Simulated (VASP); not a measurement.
These are PBE GGA, VASP's PBE PAW potentials (set 64) (plane waves; VASP) values and carry that method's errors.

Input for VASP

POSCAR:
```
BaS(100) slab
1
    4.5650117820     0.0000000000     0.0000000000
    0.0000000000     4.5650117820     0.0000000000
    0.0000000000     0.0000000000    28.0665037418
Ba S
4 4
Direct
  0.0000000000   0.5000000000   0.3293928878
  0.5000000000   0.0000000000   0.4419992533
  0.0000000000   0.5000000000   0.5580007467
  0.5000000000   1.0000000000   0.6706071122
  0.0000000000   0.5000000000   0.4413325189
  0.5000000000   0.0000000000   0.3293289664
  0.0000000000   0.5000000000   0.6706710336
  0.5000000000   0.0000000000   0.5586674811
```

**KPOINTS**
```
Automatic mesh
0
Gamma
5 5 1
0 0 0
```

**INCAR**
```
# general
SYSTEM  = BaS(100) slab
PREC    = Normal
ENCUT   = 400
LREAL   = .FALSE.
LASPH   = .TRUE.

# electronic loop
EDIFF   = 1E-6
NELM    = 100
NELMIN  = 4
ALGO    = Normal
LMAXMIX = 4

# smearing
ISMEAR  = 0
SIGMA   = 0.05

# functional
GGA     = PE

# output
LWAVE   = .FALSE.
LCHARG  = .FALSE.
LORBIT  = 11
LVHAR   = .TRUE.

# other
LDIPOL  = .TRUE.
IDIPOL  = 3
DIPOL   = 0.5 0.5 0.5
```

POTCAR, in this order: Ba_sv S (PBE.64 set). Program: vasp_std. Read from the step before: WAVECAR.

The resulting files:

### OSZICAR
```
       N       E                     dE             d eps       ncg     rms          rms(c)
DAV:   1    -0.399678569929E+02   -0.39968E+02   -0.50923E-05   492   0.333E-02    0.887E-03
DAV:   2    -0.399678532976E+02    0.36954E-05   -0.14558E-05   402   0.180E-02    0.719E-03
DAV:   3    -0.399678526079E+02    0.68962E-06   -0.41938E-06   450   0.723E-03    0.474E-03
DAV:   4    -0.399678525124E+02    0.95544E-07   -0.65348E-07   336   0.377E-03
   1 F= -.39967853E+02 E0= -.39967853E+02  d E =-.560749E-15
```

**OUTCAR**
```
------------------------ aborting loop because EDIFF is reached ----------------------------------------
  FORCE on cell =-STRESS in cart. coord.  units (eV):
  Direction    XX          YY          ZZ          XY          YZ          ZX
  --------------------------------------------------------------------------------------
  Total       -1.8948976     -1.8948976     -0.1999946      0.0000000      0.0000000      0.0000000
  in kB       -5.1906795     -5.1906795     -0.5478437      0.0000000      0.0000000      0.0000000
  external PRESSURE =      -3.6430676 kB  Pullay stress =       0.0000000 kB
  volume of cell :      584.89
      direct lattice vectors                 reciprocal lattice vectors
     4.565011782  0.000000000  0.000000000     0.219057485  0.000000000  0.000000000
     0.000000000  4.565011782  0.000000000     0.000000000  0.219057485  0.000000000
     0.000000000  0.000000000 28.066503742     0.000000000  0.000000000  0.035629661
 POSITION                                       TOTAL-FORCE (eV/Angst)
 -----------------------------------------------------------------------------------
      0.00000      2.28251      9.24491        -0.000000      0.000000      0.020848
      2.28251      0.00000     12.40537        -0.000000      0.000000      0.015881
      0.00000      2.28251     15.66113         0.000000     -0.000000     -0.015881
      2.28251      0.00000     18.82160         0.000000      0.000000     -0.020848
      0.00000      2.28251     12.38666        -0.000000     -0.000000      0.021030
      2.28251      0.00000      9.24311         0.000000      0.000000     -0.015842
      0.00000      2.28251     18.82339        -0.000000     -0.000000      0.015842
      2.28251      0.00000     15.67984        -0.000000      0.000000     -0.021030
 -----------------------------------------------------------------------------------
    total drift:                                0.000000      0.000000     -0.000000
  FREE ENERGIE OF THE ION-ELECTRON SYSTEM (eV)
  ---------------------------------------------------
  free  energy   TOTEN  =       -39.9678525124 eV

  energy  without entropy=      -39.9678525124  energy(sigma->0) =      -39.96785251

 total charge

# of ion       s       p       d       tot
------------------------------------------
    1        2.007   5.608   0.259   7.874
    2        2.009   5.618   0.266   7.893
    3        2.009   5.618   0.266   7.893
    4        2.007   5.608   0.259   7.874
    5        1.321   2.419   0.000   3.740
    6        1.322   2.400   0.000   3.722
    7        1.322   2.400   0.000   3.722
    8        1.321   2.419   0.000   3.740
--------------------------------------------------
tot         13.317  32.090   1.049  46.457
```
(Selected blocks of OUTCAR.)

The cell is a thin slab with vacuum, built from BaS (rock salt): (100) face.
